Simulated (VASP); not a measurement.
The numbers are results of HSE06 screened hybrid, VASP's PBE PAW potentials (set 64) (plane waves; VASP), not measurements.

VASP ran on this input.

**INCAR**
```
SYSTEM = SnC62
PREC = Normal; ENCUT = 400; LREAL = Auto
LASPH = T; ISYM = 0; NELECT = 253.0
EDIFF = 1E-5; NELM = 50; NELMIN = 4
ALGO = Normal; LMAXMIX = 4
ISMEAR = 0; SIGMA = 0.05
GGA = PE; LHFCALC = T; AEXX = 0.25
HFSCREEN = 0.2; PRECFOCK = Fast
ISPIN = 2; MAGMOM = 63*0.0476; NUPDOWN = 3
ISIF = 0
LWAVE = F; LCHARG = F; LORBIT = 10
```

KPOINTS:
```
kpoints
0
gamma
1 1 1
```

File POSCAR:
```
SnC62
7.1465550
  1.0000000222   0.0000000000   0.0000000000
  0.0000000000   1.0000000222   0.0000000000
  0.0000000000   0.0000000000   1.0000000222
C Sn
62 1
direct
  0.4987674175   0.0000424747   0.0003125943
  0.6194803531   0.1273581938   0.1273794657
  0.7469108200   0.2528524701   0.0035448666
  0.8724309051   0.3802517579   0.1273506505
  0.7483453727   0.0031398941   0.2533312438
  0.8725579858   0.1271941351   0.3787068242
  0.9984620520   0.0012719121   0.0026862436
  0.1198315886   0.1252170400   0.1278378719
  0.2461314652   0.2504792263   0.9986009996
  0.3678770776   0.3734360124   0.1202393124
  0.4993434894   0.5004246384   0.0000078572
  0.6262987503   0.6319006212   0.1202358287
  0.7492514919   0.7536210019   0.9985967849
  0.8745100385   0.8799162014   0.1278655969
  0.2444949381   0.9988781039   0.2495260357
  0.3676504776   0.1206441570   0.3745260644
  0.4795682214   0.2377039020   0.2377811298
  0.7620410955   0.5201734863   0.2377270086
  0.8791000601   0.6320947954   0.3744850804
  0.4989171329   0.9995289546   0.5010779394
  0.6265895459   0.1201398448   0.6332715449
  0.7619208558   0.2378131024   0.5215097659
  0.8796086653   0.3731416443   0.6333001471
  0.7500074160   0.9988185263   0.7555091351
  0.8735358164   0.1262256336   0.8784776072
  0.9997345204   0.5010063088   0.0002919997
  0.1220497316   0.6269995366   0.1221357944
  0.2494407707   0.7503371024   0.9991013752
  0.3727779195   0.8777051869   0.1221707221
  0.9966189295   0.2513660213   0.2532682126
  0.1226451596   0.3755770788   0.3766048336
  0.2434153663   0.5033651698   0.2444781772
  0.3612622933   0.6384928341   0.3560863016
  0.4963901656   0.7563643071   0.2445125434
  0.6241452947   0.8771302993   0.3766280340
  0.0004895066   0.9992539940   0.5020732806
  0.1222168821   0.1209696996   0.6279342187
  0.2439092066   0.2442705342   0.5031227787
  0.3608001783   0.3561901045   0.6399796059
  0.6435869696   0.6389781851   0.6400209069
  0.7554525220   0.7558829979   0.5031417811
  0.8787168977   0.8775524455   0.6279394110
  0.2483684380   0.9964384883   0.7494733199
  0.3737941262   0.1230143293   0.8790704981
  0.4966849842   0.2447129682   0.7576079414
  0.6235453459   0.3762627134   0.8777797318
  0.7550585616   0.5030736939   0.7576225672
  0.8767410043   0.6259820603   0.8790870623
  0.0008844666   0.7552575205   0.2495032291
  0.1227303720   0.8770105385   0.3756821698
  0.0002222415   0.5008228032   0.5010844788
  0.1263775686   0.6249846316   0.6241975558
  0.2505795416   0.7491802505   0.4987474919
  0.3747599183   0.8733815836   0.6241811622
  0.0009414283   0.2497041389   0.7555254087
  0.1230195571   0.3755263609   0.8773074786
  0.2504951901   0.4961730855   0.7503492230
  0.3760041069   0.6237675678   0.8740812821
  0.5035807144   0.7492643891   0.7503680034
  0.6242369906   0.8767257070   0.8773095031
  0.0033123303   0.7514189664   0.7494763041
  0.1245060016   0.8752654687   0.8747601208
  0.5615607648   0.4382061983   0.4390048922
```

POTCAR, in this order: C Sn (PBE.64 set). Program: vasp_gam. Read from the step before: WAVECAR.

NUPDOWN holds the moment at 3 μB, an excited high-spin state: this defect's ground state is a doublet. The cell is charged, with a uniform compensating background. The supercell is sampled at Γ alone, which is coarse: total energies, pressure and levels can be off, energies of defects by several tenths of an eV.

### Question
Estimate the energy per atom (σ→0) and largest force.

### Answer

| Item | Value |
|---|---|
| energy per atom (σ→0) | -10.013 eV/atom |
| largest force | 0.184 eV/Å |

**OSZICAR**
```
...
DAV:   4    -0.630806164321E+03    0.49210E-02   -0.48407E-03   720   0.181E-01    0.711E-01
DAV:   5    -0.630804781329E+03    0.13830E-02   -0.11406E-03   720   0.901E-02    0.381E-01
DAV:   6    -0.630804371698E+03    0.40963E-03   -0.26647E-04   720   0.447E-02    0.206E-01
DAV:   7    -0.630804248722E+03    0.12298E-03   -0.68237E-05   720   0.233E-02    0.111E-01
DAV:   8    -0.630804211484E+03    0.37238E-04   -0.16631E-05   464   0.122E-02    0.621E-02
DAV:   9    -0.630804200667E+03    0.10816E-04   -0.69392E-06   408   0.853E-03    0.329E-02
DAV:  10    -0.630804197880E+03    0.27871E-05   -0.17287E-06   392   0.418E-03
   1 F= -.63080420E+03 E0= -.63080420E+03  d E =-.491836E-11  mag=     3.0000
```

The cell is a supercell with a defect, built from C (diamond): Sn_C-vac_C, charge -1. The cell's shape comes from a PBE relaxation.
